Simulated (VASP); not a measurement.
VASP runs on Re (hcp) share one base input (LDA (Ceperley-Alder, Perdew-Zunger), plane waves, VASP's LDA PAW potentials (set 64)) and change the settings named in each case.

File KPOINTS:
```
kpoints
0
gamma
13 13 7
```

File POSCAR:
```
Re
2.760
  0.5000000000  -0.8660253623   0.0000000000
  0.5000000000   0.8660253623   0.0000000000
  0.0000000000   0.0000000000   1.6159420290
Re
2
Cart
  0.5000000000   0.2886756981   0.4039855072
  0.5000000000  -0.2886756981   1.2119565217
```

INCAR:
```
# general
SYSTEM  = Re
PREC    = Accurate
ENCUT   = 550   # plane-wave cut-off (eV)
LREAL   = .FALSE.   # projection in real space or not
LASPH   = .TRUE.

# electronic loop
EDIFF   = 1E-7   # SCF stop (eV)
NELM    = 100   # most electronic steps
ALGO    = Normal
LMAXMIX = 6

# smearing
ISMEAR  = 1
SIGMA   = 0.1   # width (eV)

# ions
ISIF    = 2   # forces and stress, cell fixed

# output
LWAVE   = .FALSE.
LCHARG  = .FALSE.
```

POTCAR, in this order: Re (LDA.64 set). Program: vasp_std.

```json
[
 {"change": "base run", "E (eV/atom)": "-13.7565", "P (GPa)": "-8.96", "−TS (eV)": "-0.0006", "electronic steps": "12"},
 {"change": "NBANDS = 8, NEDOS = 601", "E (eV/atom)": "-13.7553", "P (GPa)": "-8.88", "−TS (eV)": "-0.0004", "electronic steps": "22"},
 {"change": "NBANDS = 9, NEDOS = 601", "E (eV/atom)": "-13.7565", "P (GPa)": "-8.96", "−TS (eV)": "-0.0006", "electronic steps": "60"},
 {"change": "NBANDS = 11, NEDOS = 601", "E (eV/atom)": "-13.7565", "P (GPa)": "-8.96", "−TS (eV)": "-0.0006", "electronic steps": "12"},
 {"change": "NBANDS = 15, NEDOS = 601", "E (eV/atom)": "-13.7565", "P (GPa)": "-8.96", "−TS (eV)": "-0.0006", "electronic steps": "12"},
 {"change": "NBANDS = 23, NEDOS = 601", "E (eV/atom)": "-13.7565", "P (GPa)": "-8.96", "−TS (eV)": "-0.0006", "electronic steps": "12"},
 {"change": "NBANDS = 39, NEDOS = 601", "E (eV/atom)": "-13.7565", "P (GPa)": "-8.96", "−TS (eV)": "-0.0006", "electronic steps": "12"},
 {"change": "NBANDS = 71, NEDOS = 601", "E (eV/atom)": "-13.7565", "P (GPa)": "-8.96", "−TS (eV)": "-0.0006", "electronic steps": "12"},
 {"change": "NBANDS = 135, NEDOS = 601", "E (eV/atom)": "-13.7565", "P (GPa)": "-8.96", "−TS (eV)": "-0.0006", "electronic steps": "12"}
]
```

The compound is Re in the hcp structure. The cell was not relaxed at this level.
